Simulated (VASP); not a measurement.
# SbRh (rocksalt type) (Fm-3m) in VASP: notebook

SbRh (rocksalt type) is run at these levels: PBE; tasks: electric field gradients.

All numbers are computed with VASP 6.6.1; they aren't measurements. Logs are shortened: lines on timing, memory, paths and dates and some standing lists are left out, and cuts for length are marked.

**1. The cell of the first run**

Symmetry: Fm-3m, No. 225, cubic system. The conventional cell has a = 5.351 Å, b = 5.351 Å, c = 5.351 Å, α = 90.00°, β = 90.00°, γ = 90.00°. Rh (site symmetry m-3m) has 6 Sb at 2.68 Å within 3.5 Å. Sb (site symmetry m-3m) has 6 Rh at 2.68 Å within 3.5 Å.

**2. Electric field gradients, PBE (19.15 Å³/atom)**

Contents of INCAR:

```
  PREC = Accurate
  ENCUT = 400
  EDIFF = 1E-8
  ISMEAR = -1
  SIGMA = 0.08
  LREAL = False
  LASPH = True
  NELM = 120
  ALGO = Normal
  ISIF = 2
  LWAVE = False
  LCHARG = False
  GGA = PE
  LEFG = True
  NBANDS = 17
  GGA_COMPAT = False
```

Contents of KPOINTS:

```
Automatic mesh
0
Gamma
  12 12 12
```

Contents of POSCAR:

```
SbRh
1.0
    0.0000000000      2.6753343389      2.6753343389
    2.6753343389      0.0000000000      2.6753343389
    2.6753343389      2.6753343389      0.0000000000
Rh Sb
1 1
Direct
    0.0000000000      0.0000000000      0.0000000000
    0.5000000000      0.5000000000      0.5000000000
```

Potentials or basis: VASP PAW PBE potentials, release 64 (Rh_pv, Sb).

Launch:

```sh
$ cat potpaw_PBE.64/Rh_pv/POTCAR potpaw_PBE.64/Sb/POTCAR > POTCAR
$ mpirun -np 1 vasp_std > vasp.out
```

OUTCAR:

```text
PREC = Accurate
   ENCUT = 400
   EDIFF = 1E-8
   ISMEAR = -1
   LREAL = False
   LASPH = True
   NELM = 120
   ISIF = 2
   GGA = PE

 ion  position               nearest neighbor table
   1  0.000  0.000  0.000-   2 2.68   2 2.68   2 2.68   2 2.68   2 2.68   2 2.68
   2  0.500  0.500  0.500-   1 2.68   1 2.68   1 2.68   1 2.68   1 2.68   1 2.68

  LATTYP: Found a face centered cubic cell.
 ALAT       =     5.3506686778

  Lattice vectors:

 A1 = (   0.0000000000,   2.6753343389,   2.6753343389)
 A2 = (   2.6753343389,   0.0000000000,   2.6753343389)
 A3 = (   2.6753343389,   2.6753343389,   0.0000000000)

Analysis of symmetry for initial positions (statically):
=====================================================================
 Subroutine PRICEL returns:
 Original cell was already a primitive cell.

 Routine SETGRP: Setting up the symmetry group for a
 face centered cubic supercell.

 Subroutine GETGRP returns: Found 48 space group operations
 (whereof 48 operations were pure point group operations)
 out of a pool of 48 trial point group operations.

The static configuration has the point symmetry O_h .

Analysis of symmetry for dynamics (positions and initial velocities):
=====================================================================
 Subroutine PRICEL returns:
 Original cell was already a primitive cell.

 Routine SETGRP: Setting up the symmetry group for a
 face centered cubic supercell.

 Subroutine GETGRP returns: Found 48 space group operations
 (whereof 48 operations were pure point group operations)
 out of a pool of 48 trial point group operations.

The dynamic configuration has the point symmetry O_h .

 Subroutine INISYM returns: Found 48 space group operations
 (whereof 48 operations are pure point group operations),
 and found     1 'primitive' translations

----------------------------------------------------------------------------------------

                                     Primitive cell

  volume of cell :      38.2969

  direct lattice vectors                    reciprocal lattice vectors
     0.000000000  2.675334339  2.675334339    -0.186892529  0.186892529  0.186892529
     2.675334339  0.000000000  2.675334339     0.186892529 -0.186892529  0.186892529
     2.675334339  2.675334339  0.000000000     0.186892529  0.186892529 -0.186892529

  length of vectors
     3.783494106  3.783494106  3.783494106     0.323707355  0.323707355  0.323707355

  position of ions in fractional coordinates (direct lattice)
     0.000000000  0.000000000  0.000000000
     0.500000000  0.500000000  0.500000000

  ion indices of the primitive-cell ions
   primitive index   ion index
                 1           1
                 2           2

----------------------------------------------------------------------------------------

 KPOINTS: Automatic mesh

Automatic generation of k-mesh.
 Grid dimensions read from file:
 generate k-points for:   12   12   12

 Generating k-lattice:

  Cartesian coordinates                     Fractional coordinates (reciprocal lattice)
    -0.015574377  0.015574377  0.015574377     0.083333333  0.000000000  0.000000000
     0.015574377 -0.015574377  0.015574377     0.000000000  0.083333333  0.000000000
     0.015574377  0.015574377 -0.015574377     0.000000000  0.000000000  0.083333333

  Length of vectors
     0.026975613  0.026975613  0.026975613

  Shift w.r.t. Gamma in fractional coordinates (k-lattice)
     0.000000000  0.000000000  0.000000000

 Subroutine IBZKPT returns following result:
 ===========================================

 Found     72 irreducible k-points:

 Following reciprocal coordinates:
            Coordinates               Weight
  0.000000  0.000000  0.000000      1.000000
  0.083333  0.000000  0.000000      8.000000
  0.166667  0.000000  0.000000      8.000000
  0.250000  0.000000  0.000000      8.000000
  0.333333  0.000000  0.000000      8.000000
  0.416667  0.000000  0.000000      8.000000
[... 16 lines left out ...]
  0.500000  0.166667  0.000000     24.000000
 -0.416667  0.166667  0.000000     24.000000
 [... further k-points ...]
   k-points           NKPTS =     72   k-points in BZ     NKDIM =     72   number of bands    NBANDS=     17
   number of dos      NEDOS =    301   number of ions     NIONS =      2
   total plane-waves  NPLWV =  21952
   dimension x,y,z NGX =    28 NGY =   28 NGZ =   28
   dimension x,y,z NGXF=    56 NGYF=   56 NGZF=   56
   ions per type =               1   1
   NGX,Y,Z   is equivalent  to a cutoff of  12.30, 12.30, 12.30 a.u.
   NGXF,Y,Z  is equivalent  to a cutoff of  24.61, 24.61, 24.61 a.u.
 SYSTEM =  unknown system
   PREC   = accura    normal or accurate (medium, high low for compatibility)
   ISTART =      0    job   : 0-new  1-cont  2-samecut
   ICHARG =      2    charge: 1-file 2-atom 10-const
   ISPIN  =      1    spin polarized calculation?
   LNONCOLLINEAR =      F non collinear calculations
   LSORBIT =      F    spin-orbit coupling
   LASPH  =      T    aspherical Exc in radial PAW
   ENCUT  =  400.0 eV  29.40 Ry    5.42 a.u.   6.17  6.17  6.17*2*pi/ulx,y,z
   NELM   =    120;   NELMIN=  2; NELMDL= -5     # of ELM steps
   EDIFF  = 0.1E-07   stopping-criterion for ELM
   LREAL  =      F    real-space projection
   EDIFFG = 0.1E-06   stopping-criterion for IOM
   NSW    =      0    number of steps for IOM
   IBRION =     -1    ionic relax: 0-MD 1-quasi-New 2-CG
   NFREE  =      0    steps in history (QN), initial steepest desc. (CG)
   ISIF   =      2    stress and relaxation
   ISYM   =      2    0-nonsym 1-usesym 2-fastsym
   POTIM  = 0.5000    time-step for ionic-motion
   TEBEG  =    0.0;   TEEND  =   0.0 temperature during run
   PSTRESS=    0.0 pullay stress
   NELECT =      20.0000    total number of electrons
   NUPDOWN=      -1.0000    fix difference up-down
   EMIN   =  10.00;   EMAX   =-10.00  energy-range for DOS
   EFERMI =   0.00;   METHOD = LEGACY
   ISMEAR =    -1;   SIGMA  =   0.08  broadening in eV -4-tet -1-fermi 0-gaus
   EFERMI_NEDOS =   21; number of points for ismear=-14 and -15
   IALGO  =     38    algorithm
   IMIX   =      4    mixing-type and parameters
     AMIX     =   0.40;   BMIX     =  1.00
     AMIX_MAG =   1.60;   BMIX_MAG =  1.00
  volume/ion in A,a.u.               =      19.15       129.22
  Fermi-wavevector in a.u.,A,eV,Ry     =   1.318348  2.491317 23.647493  1.738042
  Thomas-Fermi vector in A             =   2.448324
   LORBIT       =      0    0 simple, 1 ext, 2 COOP (PROOUT), +10 PAW based schemes
   GGA     = PE    functional components
   LHFCALC =     F    Hartree Fock is set to
   AEXX    =    0.0000 exact exchange contribution
   IVDW    =     0    specifies the selected vdW correction
   LEPSILON=     F    determine dielectric tensor
   LRPA    =     F    only Hartree local field effects (RPA)
 non-spin polarized calculation
  energy-cutoff  :      400.00
  volume of cell :       38.30
 maximum number of plane-waves:       725
 NGX is ok and might be reduce to    28
   NGX = 13   NGY = 13   NGZ = 13

 number of electron      20.0000004 magnetization

 Free energy of the ion-electron system (eV)
  ---------------------------------------------------
  ext. energy  EPLUGINS =         0.00000000
  ---------------------------------------------------
  free energy    TOTEN  =       -11.58391636 eV

  energy without entropy =      -11.55276453  energy(sigma->0) =      -11.56834045

 E-fermi :  10.1716     XC(G=0): -11.7651

 val. band max:       10.1432552234   @ k =  -0.4167   0.4167   0.0833
 cond. band min:      10.1932951902   @ k =  -0.3333   0.4167   0.1667
 fundamental gap:      0.0500399668
 Fermi energy:        10.1716122997

 k-point     1 :       0.0000    0.0000    0.0000
  band No.  band energies     occupation
      1     -35.8350      2.00000
      2     -35.8350      2.00000
      3     -35.8350      2.00000
      4      -2.0192      2.00000
      5       7.6729      2.00000
      6       7.6729      2.00000
[... 9 lines left out ...]
     16      20.9601      0.00000
     17      20.9601      0.00000
[... 441 lines left out ...]
 k-point    24 :      -0.4167    0.1667    0.0000
  band No.  band energies     occupation
      1     -35.8510      2.00000
      2     -35.8380      2.00000
      3     -35.8348      2.00000
      4       0.6551      2.00000
      5       4.1727      2.00000
      6       6.0358      2.00000
[... 9 lines left out ...]
     16      22.0281      0.00000
     17      23.1387      0.00000

 [... further k-points ...]

------------------------ aborting loop because EDIFF is reached ----------------------------------------

  FORCE on cell =-STRESS in cart. coord.  units (eV):
  Direction    XX          YY          ZZ          XY          YZ          ZX
  --------------------------------------------------------------------------------------
  -------------------------------------------------------------------------------------
  Total        1.1386490      1.1386490      1.1386490      0.0000000      0.0000000      0.0000000
  in kB       47.6361089     47.6361089     47.6361089      0.0000000      0.0000000      0.0000000
  external PRESSURE =      47.6361089 kB  Pullay stress =       0.0000000 kB

 VOLUME and BASIS-vectors are now :
 -----------------------------------------------------------------------------
  energy-cutoff  :      400.00
  volume of cell :       38.30
      direct lattice vectors                 reciprocal lattice vectors
     0.000000000  2.675334339  2.675334339    -0.186892529  0.186892529  0.186892529
     2.675334339  0.000000000  2.675334339     0.186892529 -0.186892529  0.186892529
     2.675334339  2.675334339  0.000000000     0.186892529  0.186892529 -0.186892529

 POSITION                                       TOTAL-FORCE (eV/Angst)
 -----------------------------------------------------------------------------------
      0.00000      0.00000      0.00000        -0.000000     -0.000000     -0.000000
      2.67533      2.67533      2.67533         0.000000      0.000000      0.000000
 -----------------------------------------------------------------------------------
    total drift:                               -0.000000      0.000000      0.000000

  FREE ENERGIE OF THE ION-ELECTRON SYSTEM (eV)
  ---------------------------------------------------
  free  energy   TOTEN  =       -11.5839163627 eV

  energy  without entropy=      -11.5527645327  energy(sigma->0) =      -11.56834045

 Electric field gradients (V/A^2)
---------------------------------------------------------------------
 ion       V_xx      V_yy      V_zz      V_xy      V_xz      V_yz
---------------------------------------------------------------------
   1       0.000    -0.000     0.000     0.001     0.001     0.001
   2      -0.000     0.000     0.000     0.000     0.000     0.000
---------------------------------------------------------------------

 Electric field gradients after diagonalization (V/A^2)
 (convention: |V_zz| > |V_xx| > |V_yy|)
----------------------------------------------------------------------
 ion       V_xx      V_yy      V_zz     asymmetry (V_yy - V_xx)/ V_zz
----------------------------------------------------------------------
   1      -0.001    -0.001     0.002       0.000
   2      -0.000    -0.000     0.000       0.000
----------------------------------------------------------------------

           NMR quadrupolar parameters

 Cq : quadrupolar parameter    Cq=e*Q*V_zz/h
 eta: asymmetry parameters     (V_yy - V_xx)/ V_zz
 Q  : nuclear electric quadrupole moment in mb (millibarn)
----------------------------------------------------------------------
 ion       Cq(MHz)       eta       Q (mb)
----------------------------------------------------------------------
   1       0.000       0.000       1.000
   2       0.000       0.000       1.000
----------------------------------------------------------------------
```

Wall time 75 s (1 thread of Intel Xeon (Emerald Rapids), shared host); peak memory 0.18 GiB.

Results:

```yaml
Free_energy: -11.5839 eV
Pressure: 4.8 GPa
Band_gap_on_the_k_mesh: zero (bands 10 and 11 overlap by 3.00 eV)
Largest_electric_field_gradient_by_atom: under 0.05 V/Å² on every atom
```

Levels at points of the mesh, in eV from the Fermi level:
```tsv
k point	band 7	band 8	band 9	band 10	band 11	band 12	band 13	band 14
(0.00, 0.00, 0.00)	-2.50	-2.36	-2.36	1.85	1.85	1.85	7.52	8.10
(0.50, 0.00, 0.00)	-4.13	-1.67	-1.67	-0.90	4.76	5.30	5.30	6.50
(0.50, 0.50, 0.00)	-1.94	-1.31	-1.31	-1.14	-1.14	-0.04	3.18	7.52
```

Caveat: the cell stands under pressure; spin-orbit coupling is left out, which moves the levels of the heavy elements.

**3. Electric field gradients, PBE (20.74 Å³/atom)**

This run uses another cell than the first one, of 20.74 Å³/atom.

Contents of INCAR:

```
  ALGO = Normal
  EDIFF = 1E-8
  ENCUT = 400
  GGA = PE
  GGA_COMPAT = False
  ISIF = 2
  ISMEAR = -1
  LASPH = True
  LCHARG = False
  LEFG = True
  LREAL = False
  LWAVE = False
  NBANDS = 17
  NELM = 120
  PREC = Accurate
  SIGMA = 0.08
```

Contents of KPOINTS:

```
k-points
0
Gamma
  12 12 12
```

Contents of POSCAR:

```
SbRh
1.0
    0.0000000000      2.7476754453      2.7476754453
    2.7476754453      0.0000000000      2.7476754453
    2.7476754453      2.7476754453      0.0000000000
Rh Sb
1 1
Direct
    0.0000000000      0.0000000000      0.0000000000
    0.5000000000      0.5000000000      0.5000000000
```

Potentials or basis: VASP PAW PBE potentials, release 64 (Rh_pv, Sb).

Launch:

```sh
$ cat potpaw_PBE.64/Rh_pv/POTCAR potpaw_PBE.64/Sb/POTCAR > POTCAR
$ mpirun -np 1 vasp_std > vasp.out
```

OUTCAR:

```text
EDIFF = 1E-8
   ENCUT = 400
   GGA = PE
   ISIF = 2
   ISMEAR = -1
   LASPH = True
   LREAL = False
   NELM = 120
   PREC = Accurate

 ion  position               nearest neighbor table
   1  0.000  0.000  0.000-   2 2.75   2 2.75   2 2.75   2 2.75   2 2.75   2 2.75
   2  0.500  0.500  0.500-   1 2.75   1 2.75   1 2.75   1 2.75   1 2.75   1 2.75

  LATTYP: Found a face centered cubic cell.
 ALAT       =     5.4953508906

  Lattice vectors:

 A1 = (   0.0000000000,   2.7476754453,   2.7476754453)
 A2 = (   2.7476754453,   0.0000000000,   2.7476754453)
 A3 = (   2.7476754453,   2.7476754453,   0.0000000000)

Analysis of symmetry for initial positions (statically):
[... 690 lines left out ...]
  free  energy   TOTEN  =       -11.5821754016 eV

  energy  without entropy=      -11.5483327707  energy(sigma->0) =      -11.56525409

 Electric field gradients (V/A^2)
---------------------------------------------------------------------
 ion       V_xx      V_yy      V_zz      V_xy      V_xz      V_yz
---------------------------------------------------------------------
   1      -0.000     0.000    -0.000    -0.001    -0.001    -0.001
   2      -0.000    -0.000     0.000    -0.000    -0.000    -0.000
---------------------------------------------------------------------

 Electric field gradients after diagonalization (V/A^2)
 (convention: |V_zz| > |V_xx| > |V_yy|)
----------------------------------------------------------------------
 ion       V_xx      V_yy      V_zz     asymmetry (V_yy - V_xx)/ V_zz
----------------------------------------------------------------------
   1       0.001     0.001    -0.003       0.000
   2       0.000     0.000    -0.000       0.000
----------------------------------------------------------------------

           NMR quadrupolar parameters

 Cq : quadrupolar parameter    Cq=e*Q*V_zz/h
 eta: asymmetry parameters     (V_yy - V_xx)/ V_zz
 Q  : nuclear electric quadrupole moment in mb (millibarn)
----------------------------------------------------------------------
 ion       Cq(MHz)       eta       Q (mb)
----------------------------------------------------------------------
   1      -0.000       0.000       1.000
   2      -0.000       0.000       1.000
----------------------------------------------------------------------
```

OSZICAR:

```text
N       E                     dE             d eps       ncg     rms          rms(c)
DAV:   1     0.996900271061E+02    0.99690E+02   -0.98561E+03  2928   0.889E+02
DAV:   2    -0.960771168555E+01   -0.10930E+03   -0.10629E+03  2936   0.251E+02
DAV:   3    -0.116560214569E+02   -0.20483E+01   -0.20355E+01  2760   0.373E+01
DAV:   4    -0.116792459476E+02   -0.23224E-01   -0.23221E-01  2993   0.423E+00
DAV:   5    -0.116798936985E+02   -0.64775E-03   -0.64774E-03  2931   0.684E-01    0.586E+00
DAV:   6    -0.116104274564E+02    0.69466E-01   -0.22065E-01  2621   0.471E+00    0.284E+00
DAV:   7    -0.115919142271E+02    0.18513E-01   -0.69653E-02  2581   0.248E+00    0.205E+00
DAV:   8    -0.115822882605E+02    0.96260E-02   -0.45170E-02  2726   0.200E+00    0.233E-01
DAV:   9    -0.115821503235E+02    0.13794E-03   -0.90334E-04  2591   0.225E-01    0.911E-02
DAV:  10    -0.115821751895E+02   -0.24866E-04   -0.75042E-05  3044   0.748E-02    0.133E-02
DAV:  11    -0.115821770604E+02   -0.18709E-05   -0.53617E-06  2670   0.237E-02    0.720E-03
DAV:  12    -0.115821752332E+02    0.18273E-05   -0.55422E-07  2691   0.637E-03    0.225E-03
DAV:  13    -0.115821753674E+02   -0.13421E-06   -0.48757E-08  3160   0.129E-03    0.462E-04
DAV:  14    -0.115821753919E+02   -0.24482E-07   -0.38574E-09  1930   0.458E-04    0.232E-04
DAV:  15    -0.115821754025E+02   -0.10602E-07   -0.29450E-10  1350   0.124E-04    0.109E-04
DAV:  16    -0.115821754016E+02    0.87266E-09   -0.49589E-11  1325   0.474E-05
   1 F= -.11582175E+02 E0= -.11565254E+02  d E =-.338426E-01
```

stdout:

```text
POSCAR found type information on POSCAR RhSb
 POSCAR found :  2 types and       2 ions
 scaLAPACK will be used
 LDA part: xc-table for (Slater+PW92), standard interpolation
 POSCAR, INCAR and KPOINTS ok, starting setup
 FFT: planning ... GRIDC
 FFT: planning ... GRID_SOFT
 FFT: planning ... GRID
 WAVECAR not read
 entering main loop
ion   1

ion   2
```

Wall time 47 s (1 thread of Intel Xeon 8481C, shared host); peak memory 0.18 GiB.

What came out:

* Free energy: -11.5822 eV
* Pressure: -5.1 GPa
* Band gap on the k mesh: zero (bands 10 and 11 overlap by 2.70 eV)
* Largest electric field gradient by atom: under 0.05 V/Å² on every atom

Levels at points of the mesh, in eV from the Fermi level:
```
           k point  band 7  band 8  band 9  band 10  band 11  band 12  band 13  band 14
(0.00, 0.00, 0.00)   -2.14   -2.06   -2.06     1.71     1.71     1.71     6.55     8.33
(0.50, 0.00, 0.00)   -3.67   -1.41   -1.41    -0.75     4.67     4.82     4.82     6.37
(0.50, 0.50, 0.00)   -1.69   -1.10   -1.10    -0.99    -0.99    -0.06     2.79     7.29
```

Caveat: the cell stands under tension; spin-orbit coupling is left out, which moves the levels of the heavy elements.

The gap in the log of VASP goes by the Fermi energy; the results here count the filled bands.